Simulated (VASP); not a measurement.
VASP runs on MgO (space group Fm-3m) share one base input (HSE06 screened hybrid, plane waves, VASP's PBE PAW potentials (set 64)) and change the settings named in each case.

### KPOINTS
```
kpoints
0
Gamma
 9 9 9
0 0 0
```

**POSCAR**
```
MgO
1
    0.0000000000     2.1108400000     2.1108400000
    2.1108400000     0.0000000000     2.1108400000
    2.1108400000     2.1108400000     0.0000000000
Mg O
1 1
Direct
  0.0000000000   0.0000000000   0.0000000000
  0.5000000000   0.5000000000   0.5000000000
```

### INCAR
```
AEXX  =  0.25
ALGO  =  Normal
EDIFF  =  1E-6
ENCUT  =  400
GGA  =  PE
HFSCREEN  =  0.2
ISIF  =  2
ISMEAR  =  0
ISYM  =  3
LASPH  =  .True.
LCHARG  =  .False.
LHFCALC  =  .True.
LREAL  =  .False.
LWAVE  =  .False.
NELM  =  100
PREC  =  Accurate
PRECFOCK  =  Fast
SIGMA  =  0.01
SYSTEM  =  MgO
```

POTCAR, in this order: Mg O (PBE.64 set). Program: vasp_std.

| change | E(σ→0) (eV/atom) | pressure (GPa) |
|---|---|---|
| base run | -7.1290 | -7.37 |
| AEXX removed, HFSCREEN removed, ISYM removed, LHFCALC removed, PRECFOCK removed | -5.9647 | -2.35 |
| HFRCUT = -1, HFSCREEN removed | -7.4056 | -7.30 |
| KPOINTS 5×5×5 Γ-centred mesh | -7.1285 | -7.34 |
| KPOINTS 6×6×6 Γ-centred mesh | -7.1293 | -7.31 |
| KPOINTS 7×7×7 Γ-centred mesh | -7.1283 | -7.45 |
| KPOINTS 11×11×11 Γ-centred mesh | -7.1293 | -7.33 |
| ENCUT = 360 | -7.1497 | -14.39 |
| ENCUT = 280 | -7.2134 | -55.86 |
| EDIFF = 1E-12 | -7.1290 | -7.35 |
Energies of different potentials or functionals have different zeros. The pressures aren't converged with the cutoff, at 400 eV either: the finite plane-wave basis adds a spurious negative part (Pulay stress), so they don't show how far the cell is from equilibrium.

Left out are runs that ran out of time, are held back, or changed the cell or the kind of run, fixed moments of cells without a moment, rows past the twelfth, gaps on odd meshes, pressures of charged cells and columns that move by less than the noise.

The structure comes from a computed database's MgO entry; how it stands against other phases isn't given here. The cell was not relaxed at this level, its lattice was scaled by up to 2.5 %.
